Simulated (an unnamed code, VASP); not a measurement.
# AsP in VASP and in the unnamed code

The input INCAR:

```
PREC = Accurate
ENCUT = 520
EDIFF = 1E-6
ISMEAR = 0
SIGMA = 0.02
LREAL = False
LASPH = True
NELM = 100
ALGO = Normal
ISIF = 2
LWAVE = False
LCHARG = True
LDIPOL = True
IDIPOL = 3
DIPOL = 0.5 0.5 0.500
GGA = PE
IVDW = 12
LELF = True
LVHAR = True
LVACPOTAV = True
NBANDS = 12
```

KPOINTS

```
regular mesh
0
Gamma
  9 9 1
```

POSCAR

```
AsP
1.0
    3.1690000000      0.0000000000      0.0000000000
   -1.5845000000      2.7444345046      0.0000000000
    0.0000000000      0.0000000000     28.0000000000
P As
1 1
Direct
    0.3333333333      0.6666666667      0.5050714286
    0.6666666667      0.3333333333      0.4949285714
```

Input for the unnamed code:

```yaml
crystal:
  lattice:
    - [3.169, 0.0, 0.0]
    - [-1.5845, 2.7444345046, 0.0]
    - [0.0, 0.0, 28.0]
  atoms:
    - { symbol: P, position: [0.3333333333, 0.6666666667, 0.5050714286] }
    - { symbol: As, position: [0.6666666667, 0.3333333333, 0.4949285714] }
  periodic: [true, true, false]
basis:
  ecutwfc: 420
kpoints:
  mp_grid: { grid: [9, 9, 1] }
hamiltonian:
  xc: pbe
  dispersion: d3bj
scf:
  occupations: { method: gaussian, width: 0.02 }
output:
  forces: true
  stress: true
  eigenvalues: true
```

Alike in both runs: task single point; functional PBE; dispersion D3(BJ); k mesh 9 × 9 × 1; occupations gaussian, width 0.02 eV; no spin polarisation.

```csv
,VASP,unnamed code
version,VASP 6.6.1,unnamed code
potentials or method,"VASP PAW PBE potentials, release 64 (P, As)","scalar-relativistic, plane waves, PAW"
plane-wave cutoff (eV),520,420
valence electrons in the cell,10,20
```

```csv
,VASP,unnamed code,unnamed code less VASP
gap on the k mesh at the Fermi level (eV),none,none,-
rms of the force components (eV/Å),3.354,3.275,-0.0793
"work function, face that differs most (eV)",3.20,3.22,+0.024
```

Atom by atom the forces differ by 0.079 eV/Å (rms over components). A gap of «none» marks a metal or a gap that the smearing closes. The two sets of potentials don't hold the same shells in valence.

Cost of the runs:

- unnamed code: 4.7 s of wall time on 1 thread of an Intel Xeon Platinum 8559C (Emerald Rapids), started by `dft run input.yaml --threads 1 --pin off --max-ram 3072MiB --backend cpu --events-out ev --progress --plain --runs-dir out`.

Each time is that of a single run on a shared host, so it is rough. A run may also have computed things that aren't shown. The unnamed code was a development build.
